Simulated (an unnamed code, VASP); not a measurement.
# HW6N5 (H on WN(111)): VASP beside the unnamed code, part 2 of 2

Aim: how closely do two programs agree when they are given the same cell, functional and k mesh?  The structure shown is the end of the VASP relaxation below.

VASP 6.6.1 and the unnamed code.

So far: Set-up; VASP: relaxation, PBEsol.

In doubt: too few empty bands were carried, so the values of those runs are not to be relied on.

## (3) the unnamed code: single point, PBEsol

Level of this step: the unnamed code beside VASP: Kohn-Sham DFT, plane waves, PBEsol (unnamed code).

The unnamed code runs on its default PAW (the set named soft_2) files.

The same cell, functional, mesh and smearing now go to the unnamed code, which takes its cutoff from its data sets.

input.yaml

```yaml
crystal:
  lattice:
    - [3.06177236, 0.0, 0.0]
    - [-1.53088618, 2.65157265, 0.0]
    - [0.0, 0.0, 29.49963333]
  atoms:
    - { symbol: W, position: [0.0, 0.0, 0.27979338] }
    - { symbol: W, position: [0.66666667, 0.33333333, 0.35266973] }
    - { symbol: W, position: [0.33333333, 0.66666667, 0.43963748] }
    - { symbol: W, position: [0.0, 0.0, 0.52915008] }
    - { symbol: W, position: [0.66666667, 0.33333333, 0.61059141] }
    - { symbol: W, position: [0.33333333, 0.66666667, 0.68828384] }
    - { symbol: "N", position: [0.33333333, 0.66666667, 0.3146834] }
    - { symbol: "N", position: [0.0, 0.0, 0.39697702] }
    - { symbol: "N", position: [0.66666667, 0.33333333, 0.48493671] }
    - { symbol: "N", position: [0.33333333, 0.66666667, 0.57037671] }
    - { symbol: "N", position: [0.0, 0.0, 0.65169741] }
    - { symbol: H, position: [0.66666667, 0.33333333, 0.72357001] }
hamiltonian:
  xc: pbesol
  pseudopotentials: { kind: paw }
kpoints:
  mp_grid: { grid: [12, 12, 1] }
scf:
  occupations: { method: methfessel_paxton, width: 0.1 }
  n_extra_bands: 7
efield:
  axis: 3
  dipole_correction: true
  ramp_width: 0.04
output:
  forces: true
  eigenvalues: true
  write_density: true
  write_potential: true
  elf: true
  volumetric_format: npy
```

Started as:

```
$ dft run input.yaml --threads 4 --pin off --max-ram 9216MiB --backend cpu --events-out ev --progress --plain --runs-dir out
```

Numbers of over 12 decimals in the logs are rounded to 6 here.

The program printed:

```text
scf.n_extra_bands = 7 over 55 filled bands (N_el = 110.0): the run solves 62 bands
Engine: dft, aarch64-unknown-linux-gnu
Pseudopotentials: kind: paw
Pseudopotential: W, paw, valence charge 14, recommended cutoff 420 eV (normal), W.paw
Pseudopotential: N, paw, valence charge 5, recommended cutoff 420 eV (normal), N.paw
Pseudopotential: H, paw, valence charge 1, recommended cutoff 420 eV (normal), H.paw
Functional definition: PBEsol
  exchange = pbesol_x
  correlation = pbesol_c
Crystal: 12 atoms, lattice volume = 239.493 Å³
Basis set: ecut = 420 eV, 4647 PW (Γ), exchange–correlation on 48×48×400 points (8 copies of the dense FFT grid, shifted against one another)
Bands: 62, of which v1, the nominal top of the filled ones, is band 55 counted from 1 (54 counted from 0)
Symmetry: 6 space group operations
Space group: P3m1 (ITA 156), of the structure as read, at distance tolerance 6.2e-5 Å
k-points: 19 of 144 (time reversal used)
Non-local potential: W, projectors of the file, l = 0: 3, l = 1: 2, l = 2: 2, l = 3: 1
Non-local potential: N, projectors of the file, l = 0: 2, l = 1: 2, l = 2: 1
Non-local potential: H, projectors of the file, l = 0: 2, l = 1: 1
PAW form: soft (Blöchl's): semilocal exchange-correlation on the pseudo side does not see the compensation charge
PAW frozen core: W, regenerated for the run's functional, and the local potential with it (the file was generated under x = pbe(κ = 0.804, μ = 0.219515), c = pbe(β = 0.066725))
PAW frozen core: N, regenerated for the run's functional, and the local potential with it (the file was generated under x = pbe(κ = 0.804, μ = 0.219515), c = pbe(β = 0.066725))
PAW one-centre angular grid: W, 590 points (default); XC on 64 Gauss nodes
PAW one-centre angular grid: N, 110 points (default); XC on 64 Gauss nodes
PAW one-centre angular grid: H, 110 points (default); XC on 64 Gauss nodes
Initial density: superposition of atomic densities (neutral atoms: chi_scale 0, normalization atom), corrected by the library's trained network
Initial wavefunctions: pseudopotential atomic-orbital guess
Functional: x = pbesol(κ = 0.804, μ = 0.123457), c = pbesol(β = 0.046)
SCF iter   1: F=—  HF=-63443.729172 eV  |F-HF|=—  |Δ(HF+E_count)|=         —  Δρ=1.83e-2  dr2=1.01e1  ethr=1.77e-3  p=0.020 e·Å  D=1.52e-2 V/Å  ΔV_dip=-0.45 eV  dr2_dipole=8.67e-2  V_vac-E_F(+/−)=5.35/5.80 eV  ⟨swp⟩=7.8  Hψ=5810  notcnv=0
efield: sawtooth ramp at fractional position 0.9817 (placed from the atoms, in the widest stretch of the axis that holds none; the zero of the levels goes with the place), width 0.0400; the density the first Hamiltonian is built on has a dipole p = 0.020 e·Å; the dipole correction subtracts the counter field D = 1.52e-2 V/Å, which shifts the + side's vacuum level by -0.45 eV against the − side's; the planar-averaged density in the ramp window peaks in size at 1.1e-4 e/Å³
preconditioner: auto → LDOS  [metal: Δε(μ)=0.006 eV  Ē_g=8.260 eV  σ=0.100 eV  W_gap=0.05  n_scr=40 (ndim 8)  ℏωp=18.9 eV  f_vac=0.459  D(μ)=7.00/eV (n_scr^D=20)  β→1.0]
SCF iter   2: F=—  HF=-63443.498045 eV  |F-HF|=—  |Δ(HF+E_count)|=   2.31e-1  S|Δr|=    0.00e0  Δρ=6.59e-3  dr2=5.89e-1  ethr=1.77e-3  p=0.033 e·Å  D=2.52e-2 V/Å  ΔV_dip=-0.74 eV  dr2_dipole=9.42e-2  V_vac-E_F(+/−)=4.57/5.31 eV  ⟨swp⟩=2.4  Hψ=1943  notcnv=0  defer=16
SCF iter   3: F=—  HF=-63443.475912 eV  |F-HF|=—  |Δ(HF+E_count)|=   2.21e-2  S|Δr|=    0.00e0  Δρ=9.15e-4  dr2=1.17e-2  ethr=5.35e-4  p=0.027 e·Å  D=2.08e-2 V/Å  ΔV_dip=-0.61 eV  dr2_dipole=2.50e-3  V_vac-E_F(+/−)=4.70/5.32 eV  ⟨swp⟩=2.2  Hψ=1591  notcnv=0  defer=17
SCF iter   4: F=—  HF=-63443.476969 eV  |F-HF|=—  |Δ(HF+E_count)|=   1.06e-3  S|Δr|=    0.00e0  Δρ=2.76e-4  dr2=5.32e-4  ethr=1.06e-5  p=0.028 e·Å  D=2.13e-2 V/Å  ΔV_dip=-0.63 eV  dr2_dipole=1.28e-7  V_vac-E_F(+/−)=4.69/5.32 eV  ⟨swp⟩=2.8  Hψ=1917  notcnv=0  defer=17
SCF iter   5: F=—  HF=-63443.477019 eV  |F-HF|=—  |Δ(HF+E_count)|=   4.98e-5  S|Δr|=    0.00e0  Δρ=6.06e-5  dr2=2.17e-5  ethr=4.84e-7  p=0.028 e·Å  D=2.14e-2 V/Å  ΔV_dip=-0.63 eV  dr2_dipole=9.56e-7  V_vac-E_F(+/−)=4.69/5.32 eV  ⟨swp⟩=3.1  Hψ=2308  notcnv=0  defer=17
SCF iter   6: F=—  HF=-63443.476932 eV  |F-HF|=—  |Δ(HF+E_count)|=   8.69e-5  S|Δr|=    0.00e0  Δρ=2.09e-5  dr2=3.67e-6  ethr=1.98e-8  p=0.029 e·Å  D=2.16e-2 V/Å  ΔV_dip=-0.64 eV  dr2_dipole=1.77e-7  V_vac-E_F(+/−)=4.69/5.33 eV  ⟨swp⟩=2.8  Hψ=2406  notcnv=0  defer=17
SCF iter   7: F=—  HF=-63443.476932 eV  |F-HF|=—  |Δ(HF+E_count)|=   1.91e-7  S|Δr|=    0.00e0  Δρ=8.67e-6  dr2=4.03e-7  ethr=3.34e-9  p=0.029 e·Å  D=2.17e-2 V/Å  ΔV_dip=-0.64 eV  dr2_dipole=1.25e-8  V_vac-E_F(+/−)=4.70/5.34 eV  ⟨swp⟩=2.8  Hψ=2221  notcnv=0  defer=17
SCF iter   8: F=-63443.476932 eV  HF=-63443.476932 eV  |F-HF|=1.53e-8  |Δ(HF+E_count)|=   1.55e-8  S|Δr|=    0.00e0  Δρ=3.01e-6  dr2=5.56e-8  ethr=9.09e-11  p=0.029 e·Å  D=2.18e-2 V/Å  ΔV_dip=-0.64 eV  dr2_dipole=1.64e-9  V_vac-E_F(+/−)=4.70/5.34 eV  ⟨swp⟩=22.4  Hψ=12947  notcnv=0
WARN: the bands leave out some 5.526e-3 electrons a cell, over the threshold 1e-3 (by scf.eigensolver.empty_state_threshold): the first level above them, at 8.8434 eV, would hold 6.959e-1 of 2 at k-index 0, k = (0.0000, 0.0000, 0.0000) — raise scf.n_extra_bands (try 69 bands in all)
SCF 1 converged in 8 iterations: F = -63443.476932 eV  dr2 = 5.56e-8
  greatest PAW one-centre occupation: 1.000 electrons in one spin orbital (limit 2), on the W atom at site 2 (counted from 0), in its partial waves of l = 0
WARN: The output density's exchange-correlation potential varies sharply where the density is thin. Do not read a vacuum level from v_tot or v_xc, or from such a field of the output density. On a cell that repeats whose density bears no net charge and no dipole along the vacuum's axis use v_es (v_loc + v_h of the components); under efield.dipole_correction with no amplitude use v_es + v_field, which holds any externa [...]
SCF converged after 8 iterations
Stability not checked: this state was not tested for a lower state beside it, because cold or Methfessel-Paxton smearing, or corrected tetrahedra, fill the levels in a way that the test cannot read (fill_not_monotonic; see scf.lower_state_search)
Free energy (F): -63443.476932 eV
Harris-Foulkes:  -63443.476932 eV  (|F-HF|=1.53e-8)
Internal energy: -63443.474695 eV  (E = F + TS)
E sigma→0 (E₀):  -63443.476373 eV
Entropy (-TS):   -0.002237 eV (-0.186 meV/atom)
Fermi energy:    8.825074 eV
Dipole field:    D = 0.021818 V/Å  (p = 0.028877 e·Å, saw-weighted, corrected)
Work function:   Φ+ = 4.6956 eV   Φ− = 5.3392 eV
Levels:          The Fermi level and band energies are counted from a zero that moves with the ramp; work functions are not
--- Per-component energies (eV) ---
  E_band       = -1827.296452
  E_kinetic    = 3395.413922
  E_local      = -182209.304468  (includes V_loc(G=0)·N_el)
  E_nonlocal   = 251.595398
  E_hartree    = 89712.308320
  E_xc         = -1900.559916
  E_vxc        = -1827.315457  (∫ρ·V_xc dr)
  E_paw        = -51232.186690  (= ΣΔE_a)
  E_vpaw       = -863.464696  (= ΣTr[D̂ρ^β])
  E_aug_tail   = -0.000964  (compensation charges beyond the density's cutoff)
  E_efield     = 0.000315  (sawtooth field / dipole correction)
  E_vefield    = 1.137456  (∫n·V_field dr)
  E_ewald      = 78537.788141
  E_core_change = 1.471247  (= ΣΔE_core)
  E_smearing   = -0.002237  (= −TS)
  E_closure    = 0.000000  (closes the sum)
  Σ components = -63443.476932   (vs F -63443.476932, Δ=0.00e0)
--- Forces (eV/Å), atoms counted from 1 ---
  atom   1  W      0.00000000    -0.00000000     0.19735814
  atom   2  W     -0.00000000     0.00000000    -0.03653910
  atom   3  W     -0.00000000     0.00000000    -0.01460443
  atom   4  W      0.00000000     0.00000000     0.02650867
  atom   5  W      0.00000000    -0.00000000    -0.03105719
  atom   6  W     -0.00000000     0.00000000    -0.14542478
  atom   7  N      0.00000000    -0.00000000     0.00511271
  atom   8  N      0.00000000    -0.00000000     0.01042465
  atom   9  N      0.00000000     0.00000000     0.01185958
  atom  10  N      0.00000000     0.00000000    -0.00263912
  atom  11  N      0.00000000     0.00000000    -0.00107875
  atom  12  H     -0.00000000    -0.00000000    -0.01976541
  max |Σ_I F_I| component: 1.55e-4 eV/Å
--- Band table (eV; the first three rows and the last of 19) ---
  k-point 0: bands = [... 51 lower, 6.9460, 7.2014, 7.2014, 7.4480, 7.7964, 7.7964, 8.1426, 8.2067, ... 3 higher]
  k-point 1: bands = [... 51 lower, 7.0756, 7.2020, 7.3174, 7.5025, 7.9071, 7.9457, 8.1508, 8.3204, ... 3 higher]
  k-point 2: bands = [... 51 lower, 6.8499, 7.4846, 7.6049, 7.8098, 7.9677, 8.2248, 8.4291, 8.6338, ... 3 higher]
  k-point 18: bands = [... 51 lower, 8.0460, 8.0733, 8.5383, 8.7761, 9.0352, 9.1388, 9.6374, 9.9536, ... 3 higher]
```

Wall time 9.3 s (4 threads of Arm Neoverse V2, shared host); peak memory 0.76 GiB; 36 s of CPU time.

## (4) Comparison

Known differences besides the PAW data sets themselves: the cutoff is 420 eV in the unnamed code and 400 eV in VASP (PREC = Normal, projectors in real space); the unnamed code makes its cores anew for this functional, VASP keeps those of its PBE data sets. Total energies have different zeros and are not compared.

At this near-relaxed geometry the largest component of a force difference is 189 meV/Å.

## (5) What moves the difference

The difference is large enough to ask for its cause, so further runs change the set-up of one program at a time, as the table lists.

| run | r.m.s. force difference (meV/Å) |
| --- | --- |
| as above | 42 |
| cores kept as stored, as VASP does, whose cores stay as stored | 41 |
| norm-conserving potentials (cutoff 1143 eV) | 29 |

Wall times of the further runs, in the table's order: the unnamed code 7.9 s and the unnamed code 60 s, on 4 threads of Arm Neoverse V2, shared host.

## (6) What came out

```yaml
r_m_s_force_difference_single_point_pbesol: 42 meV/Å
```

What this shows: The r.m.s. force difference is 42 meV/Å (single point, PBEsol), beyond the 12 meV/Å picked in this series as the mark of a large difference. For single point, PBEsol: norm-conserving potentials (cutoff 1143 eV) cuts the r.m.s. force difference from 42 to 29 meV/Å; whether that points to the cause isn't shown, since only the unnamed code's side was varied. 1 further run on this material is not shown. Differences of this kind measure data sets and numerical settings, not the functional's error against experiment.

[Lines on the potential files, build, host, timing and source positions are cut from VASP's logs without a mark.]

[Logs are printed without paths, hosts, clocks, repeated set-up lines and the standing remarks that a program may print on its own settings, such as how far it seeks lower states.]

[Hosts, paths, dates, database ids (printed as entryN), source tags and the programs' standing remarks are cut or masked in the printed files.]
